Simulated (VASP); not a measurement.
Calculation: r2SCAN meta-GGA, VASP's PBE PAW potentials (set 64) (plane waves; VASP).

The input files of a VASP run:

### POSCAR
```
VO2
1
    4.5424406644     0.0000000000     0.0000000000
    0.0000000000     4.5424406644     0.0000000000
    0.0000000000     0.0000000000     2.8370099123
V O
2 4
Direct
  0.0000000000   0.0000000000   0.0000000000
  0.5000000000   0.5000000000   0.5000000000
  0.3000513125   0.3000513125   0.0000000000
  0.6999486875   0.6999486875   0.0000000000
  0.1999486875   0.8000513125   0.5000000000
  0.8000513125   0.1999486875   0.5000000000
```

### KPOINTS
```
Automatic
0
Gamma
 8 8 12
```

INCAR:
```
ALGO  =  Normal
EDIFF  =  1E-6
ENCUT  =  520
ISIF  =  2
ISMEAR  =  0
ISPIN  =  2
LASPH  =  .TRUE.
LCHARG  =  .FALSE.
LMAXMIX  =  4
LMIXTAU  =  .TRUE.
LORBIT  =  11
LREAL  =  .FALSE.
LWAVE  =  .FALSE.
METAGGA  =  R2SCAN
NELM  =  100
PREC  =  Accurate
SIGMA  =  0.05
SYSTEM  =  VO2
```

POTCAR, in this order: V_sv O (PBE.64 set). Program: vasp_std. The INCAR's line for the spin-polarised start is left out here.

What VASP printed:

File OSZICAR:
```
       N       E                     dE             d eps       ncg     rms          rms(c)
DAV:   1     0.658855428132E+03    0.65886E+03   -0.28898E+04 12640   0.187E+03
DAV:   2    -0.179396196024E+02   -0.67680E+03   -0.65468E+03 13576   0.569E+02
DAV:   3    -0.978125881029E+02   -0.79873E+02   -0.78675E+02 16488   0.181E+02
DAV:   4    -0.999210878357E+02   -0.21085E+01   -0.20567E+01 14314   0.295E+01
DAV:   5    -0.999532799348E+02   -0.32192E-01   -0.32145E-01 14460   0.388E+00    0.528E+01
DAV:   6    -0.719271565043E+02    0.28026E+02   -0.11983E+02 14186   0.989E+01    0.157E+01
DAV:   7    -0.682254055896E+02    0.37018E+01   -0.30295E+01 13996   0.504E+01    0.153E+01
DAV:   8    -0.675387799425E+02    0.68663E+00   -0.71572E+00 14852   0.213E+01    0.336E+00
DAV:   9    -0.665492566378E+02    0.98952E+00   -0.95922E-01 12824   0.844E+00    0.154E+00
DAV:  10    -0.676549172512E+02   -0.11057E+01   -0.41451E-01 12672   0.511E+00    0.504E-01
DAV:  11    -0.676667349924E+02   -0.11818E-01   -0.46648E-02 15400   0.145E+00    0.399E-01
DAV:  12    -0.676679617144E+02   -0.12267E-02   -0.70895E-03 14628   0.632E-01    0.359E-01
DAV:  13    -0.676657227026E+02    0.22390E-02   -0.53010E-03 14980   0.349E-01    0.304E-01
DAV:  14    -0.676642843415E+02    0.14384E-02   -0.96193E-03 15134   0.467E-01    0.250E-01
DAV:  15    -0.676628682168E+02    0.14161E-02   -0.17986E-02 15438   0.623E-01    0.180E-01
DAV:  16    -0.676601283174E+02    0.27399E-02   -0.22288E-02 15322   0.699E-01    0.177E-01
DAV:  17    -0.676604144961E+02   -0.28618E-03   -0.65516E-04 14274   0.201E-01    0.173E-01
DAV:  18    -0.676603234612E+02    0.91035E-04   -0.77048E-05 15254   0.473E-02    0.170E-01
DAV:  19    -0.676595689302E+02    0.75453E-03   -0.20408E-03 15432   0.231E-01    0.167E-01
DAV:  20    -0.676593170969E+02    0.25183E-03   -0.99801E-04 14668   0.195E-01    0.139E-01
DAV:  21    -0.676591479576E+02    0.16914E-03   -0.43661E-03 15352   0.380E-01    0.137E-01
DAV:  22    -0.676592449388E+02   -0.96981E-04   -0.51678E-04 14950   0.156E-01    0.750E-02
DAV:  23    -0.676592630938E+02   -0.18155E-04   -0.12542E-04 14594   0.737E-02    0.140E-02
DAV:  24    -0.676592740904E+02   -0.10997E-04   -0.79794E-05 15158   0.449E-02    0.710E-03
DAV:  25    -0.676592737686E+02    0.32177E-06   -0.76002E-06 12464   0.208E-02
   1 F= -.67659274E+02 E0= -.67655697E+02  d E =-.715339E-02  mag=    -0.0000
```

**OUTCAR**
```
------------------------ aborting loop because EDIFF is reached ----------------------------------------
  FORCE on cell =-STRESS in cart. coord.  units (eV):
  Direction    XX          YY          ZZ          XY          YZ          ZX
  --------------------------------------------------------------------------------------
  Total        0.0762218      0.0762218     -0.3619823      0.0000000      0.0000000      0.0000000
  in kB        2.0861720      2.0861720     -9.9073722      0.0000000      0.0000000      0.0000000
  external PRESSURE =      -1.9116760 kB  Pullay stress =       0.0000000 kB
  volume of cell :       58.54
      direct lattice vectors                 reciprocal lattice vectors
     4.542440664  0.000000000  0.000000000     0.220145969  0.000000000  0.000000000
     0.000000000  4.542440664  0.000000000     0.000000000  0.220145969  0.000000000
     0.000000000  0.000000000  2.837009912     0.000000000  0.000000000  0.352483788
 POSITION                                       TOTAL-FORCE (eV/Angst)
 -----------------------------------------------------------------------------------
      0.00000      0.00000      0.00000        -0.000000      0.000000      0.000000
      2.27122      2.27122      1.41850        -0.000000      0.000000      0.000000
      1.36297      1.36297      0.00000        -0.052043     -0.052043     -0.000000
      3.17948      3.17948      0.00000         0.052043      0.052043      0.000000
      0.90826      3.63419      1.41850         0.052043     -0.052043      0.000000
      3.63419      0.90826      1.41850        -0.052043      0.052043      0.000000
 -----------------------------------------------------------------------------------
    total drift:                               -0.000000      0.000000      0.000000
  FREE ENERGIE OF THE ION-ELECTRON SYSTEM (eV)
  ---------------------------------------------------
  free  energy   TOTEN  =       -67.6592737686 eV

  energy  without entropy=      -67.6521203832  energy(sigma->0) =      -67.65569708

 total charge

# of ion       s       p       d       tot
------------------------------------------
    1        2.279   6.342   2.858  11.480
    2        2.279   6.342   2.858  11.480
    3        1.578   3.513   0.000   5.091
    4        1.578   3.513   0.000   5.091
    5        1.578   3.513   0.000   5.091
    6        1.578   3.513   0.000   5.091
--------------------------------------------------
tot         10.871  26.734   5.717  43.322

 magnetization (x)

# of ion       s       p       d       tot
------------------------------------------
    1        0.007   0.005   0.730   0.741
    2       -0.007  -0.005  -0.730  -0.741
    3       -0.000  -0.003   0.000  -0.003
    4       -0.000  -0.003   0.000  -0.003
    5        0.000   0.003   0.000   0.003
    6        0.000   0.003   0.000   0.003
--------------------------------------------------
tot          0.000   0.000   0.000   0.000
```
(Selected blocks of OUTCAR.)

The run starts antiferromagnetic, with moments of 1.1 and -1.1 μB on the two V atoms and none on O. Other magnetic orders aren't compared here, so this needn't be the lowest one.

The structure comes from a computed database's VO2 entry (P4_2/mnm); how it stands against other phases isn't given here. It was relaxed first, which changed the volume by -5 %.
